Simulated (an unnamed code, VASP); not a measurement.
# Zr2CO2 (Zr2CO2 MXene, 4 layers): VASP beside the unnamed code

One calculation is typed for both programs; each brings its own data sets. How far apart do they land? The cell is taken from a series of runs on this material, whose earlier steps may have relaxed, scaled, displaced or heated it; both programs get it as it stands.

Calculated with the unnamed code; plane waves, with VASP 6.6.1 beside it; PBE with D3(BJ).

**1. Set-up**

The cell holds 80 atoms: 16 C, 32 Zr and 32 O. Its edges and angles: a = 6.752 Å, b = 6.752 Å, c = 40.780 Å, α = 90.0°, β = 90.0°, γ = 120.0°. It derives from Zr2CO2 (Zr2CO2 MXene). As first built, before any earlier steps moved the atoms or strained the cell (in the runner's words): 4 layers of Zr2CO2 MXene (a = 3.31 A), 2 x 2 cells, biaxial strain +2 %, every second layer slid by 0.000 of a1 + 2 a2; facing atoms 2.84, 2.72, 2.82 A apart;. Vacuum lies along c.

**2. VASP: single point, PBE with D3(BJ)**

With cell and atoms fixed, the geometry can't cause a difference; cores, projectors, grids and the points listed under the comparison can.

Lines of VASP's logs that name or quote its potential files are left out.

Input file INCAR:

```
SYSTEM = Zr2CO2
PREC = Accurate
ENCUT = 520
EDIFF = 1E-06
NELM = 120
ISMEAR = 0
SIGMA = 0.01
LREAL = Auto
ALGO = Normal
GGA = PE
IVDW = 12
NBANDS = 376
LASPH = .TRUE.
LORBIT = 11
LWAVE = .FALSE.
LCHARG = .FALSE.
ISIF = 2
GGA_COMPAT = .FALSE.
EFERMI = MIDGAP
KPAR = 4
```

Input file POSCAR:

```
Zr2CO2
1.0
    6.7524000000      0.0000000000      0.0000000000
   -3.3762000000      5.8477500000      0.0000000000
    0.0000000000      0.0000000000     40.7800000000
C Zr O
16 32 32
Direct
    0.0040400000      0.0001700000      0.2283500000
    0.0035100000      0.5016500000      0.2282000000
    0.4975100000      0.9955800000      0.2283000000
    0.4971700000      0.4989300000      0.2279400000
    0.9993200000      0.0010600000      0.4104400000
    0.0024500000      0.5031600000      0.4103400000
    0.5011000000      0.0012400000      0.4104600000
    0.4996500000      0.5001400000      0.4104000000
    0.9998100000      0.0021300000      0.5900300000
    0.9997800000      0.5004000000      0.5899200000
    0.5025800000      0.0010500000      0.5899700000
    0.5015200000      0.5029500000      0.5899000000
    0.0007800000      0.0028900000      0.7722600000
    0.0005600000      0.4981100000      0.7717100000
    0.5011700000      0.0019100000      0.7720800000
    0.5024500000      0.4996700000      0.7716800000
    0.1670400000      0.3349700000      0.2619300000
    0.3320200000      0.1635000000      0.1944800000
    0.1671500000      0.8351900000      0.2614400000
    0.3312100000      0.6648900000      0.1941500000
    0.6677000000      0.3345900000      0.2615400000
    0.8317400000      0.1671400000      0.1940700000
    0.6669700000      0.8342300000      0.2615200000
    0.8358600000      0.6686400000      0.1946600000
    0.1665500000      0.3320900000      0.4442700000
    0.3383200000      0.1687500000      0.3765700000
    0.1682000000      0.8349500000      0.4443200000
    0.3323900000      0.6667000000      0.3766800000
    0.6652200000      0.3311700000      0.4439500000
    0.8356400000      0.1657200000      0.3763800000
    0.6668400000      0.8341100000      0.4440800000
    0.8330100000      0.6677100000      0.3769400000
    0.1663300000      0.3353600000      0.6230400000
    0.3323100000      0.1661200000      0.5568300000
    0.1647900000      0.8338000000      0.6233500000
    0.3358600000      0.6666300000      0.5562100000
    0.6650300000      0.3336900000      0.6230500000
    0.8320800000      0.1646800000      0.5566000000
    0.6634400000      0.8299800000      0.6235500000
    0.8307100000      0.6655700000      0.5564000000
    0.1654600000      0.3320600000      0.8053100000
    0.3360800000      0.1706300000      0.7385700000
    0.1665800000      0.8320700000      0.8058100000
    0.3335800000      0.6675200000      0.7390100000
    0.6660800000      0.3362000000      0.8052500000
    0.8319000000      0.1661700000      0.7381800000
    0.6678100000      0.8343500000      0.8059900000
    0.8363300000      0.6692600000      0.7382300000
    0.3355100000      0.1665400000      0.2841900000
    0.1688100000      0.3358600000      0.1715100000
    0.3359300000      0.6669800000      0.2843300000
    0.1633700000      0.8342800000      0.1713600000
    0.8343800000      0.1682000000      0.2844100000
    0.6660200000      0.3344600000      0.1715300000
    0.8356300000      0.6668300000      0.2846300000
    0.6660600000      0.8341700000      0.1721100000
    0.3311000000      0.1652800000      0.4666500000
    0.1682100000      0.3343200000      0.3541800000
    0.3337900000      0.6682700000      0.4668000000
    0.1654300000      0.8314900000      0.3535500000
    0.8347300000      0.1696500000      0.4666400000
    0.6652300000      0.3326600000      0.3538900000
    0.8354600000      0.6683100000      0.4670700000
    0.6648700000      0.8284600000      0.3539300000
    0.3352000000      0.1670500000      0.6462700000
    0.1673700000      0.3330700000      0.5334400000
    0.3368100000      0.6688900000      0.6464500000
    0.1655800000      0.8340300000      0.5334400000
    0.8355800000      0.1693500000      0.6461600000
    0.6671200000      0.3343600000      0.5334500000
    0.8348400000      0.6663600000      0.6463100000
    0.6682200000      0.8315800000      0.5334300000
    0.3335700000      0.1652200000      0.8284400000
    0.1649900000      0.3340300000      0.7156300000
    0.3368000000      0.6682700000      0.8277700000
    0.1657800000      0.8300700000      0.7154900000
    0.8321900000      0.1660200000      0.8280300000
    0.6654300000      0.3315700000      0.7149100000
    0.8364700000      0.6694400000      0.8283700000
    0.6666400000      0.8330800000      0.7154800000
```

Input file KPOINTS:

```
Automatic mesh
0
Gamma
3 3 1
0 0 0
```

PAW data sets: C, Zr_sv and O (PBE family, release 64).

Run with:

```bash
mpirun -np 8 vasp_std
```

Numbers of over 12 decimals in the logs are rounded to 6 here.

The program printed:

```text
[banner, memory and clock lines left out]
running    8 mpi-ranks, on    1 nodes
[...]
|                                                                             |
|           W    W    AA    RRRRR   N    N  II  N    N   GGGG   !!!           |
|           W    W   A  A   R    R  NN   N  II  NN   N  G    G  !!!           |
|           W    W  A    A  R    R  N N  N  II  N N  N  G       !!!           |
|           W WW W  AAAAAA  RRRRR   N  N N  II  N  N N  G  GGG   !            |
|           WW  WW  A    A  R   R   N   NN  II  N   NN  G    G                |
|           W    W  A    A  R    R  N    N  II  N    N   GGGG   !!!           |
|                                                                             |
|     For optimal performance we recommend to set                             |
|       NCORE = 2 up to number-of-cores-per-socket                            |
|     NCORE specifies how many cores store one orbital (NPAR=cpu/NCORE).      |
|     This setting can greatly improve the performance of VASP for DFT.       |
|     The default, NCORE=1 might be grossly inefficient on modern             |
|     multi-core architectures or massively parallel machines. Do your        |
|     Unfortunately you need to use the default for GW and RPA                |
|     calculations (for HF NCORE is supported but not extensively tested      |
|     yet).                                                                   |
|                                                                             |

 LDA part: xc-table for (Slater+PW92), standard interpolation
 POSCAR, INCAR and KPOINTS ok, starting setup
[...]
entering main loop
       N       E                     dE             d eps       ncg     rms          rms(c)
DAV:   1     0.723181978790E+04    0.72318E+04   -0.33647E+05  3840   0.163E+03
DAV:   2    -0.531658149681E+02   -0.72850E+04   -0.70533E+04  4400   0.481E+02
DAV:   3    -0.828875885741E+03   -0.77571E+03   -0.76763E+03  4872   0.141E+02
DAV:   4    -0.904746369128E+03   -0.75870E+02   -0.75788E+02  6280   0.370E+01
[...]
DAV:  25    -0.756133028380E+03   -0.85216E-05   -0.30133E-07  2536   0.564E-04    0.377E-04
DAV:  26    -0.756133031561E+03   -0.31807E-05   -0.21253E-07  2504   0.450E-04    0.172E-04
DAV:  27    -0.756133032413E+03   -0.85242E-06   -0.72033E-08  2336   0.299E-04
   1 F= -.77547583E+03 E0= -.77547583E+03  d E =0.000000E+00
```

From OUTCAR (step 2):

```text
  FREE ENERGIE OF THE ION-ELECTRON SYSTEM (eV)
  ---------------------------------------------------
  free  energy   TOTEN  =      -775.4758314240 eV

  energy  without entropy=     -775.4758314240  energy(sigma->0) =     -775.47583142
```

[end of part 1 of 2]

[Lines on the potential files, build, host, timing and source positions are cut from VASP's logs without a mark.]

[Logs are printed without paths, hosts, clocks, repeated set-up lines and the standing remarks that a program may print on its own settings, such as how far it seeks lower states.]

[Hosts, paths, dates, database ids (printed as entryN), source tags and the programs' standing remarks are cut or masked in the printed files.]

[VASP runs that did not converge can be left out without a line of their own.]
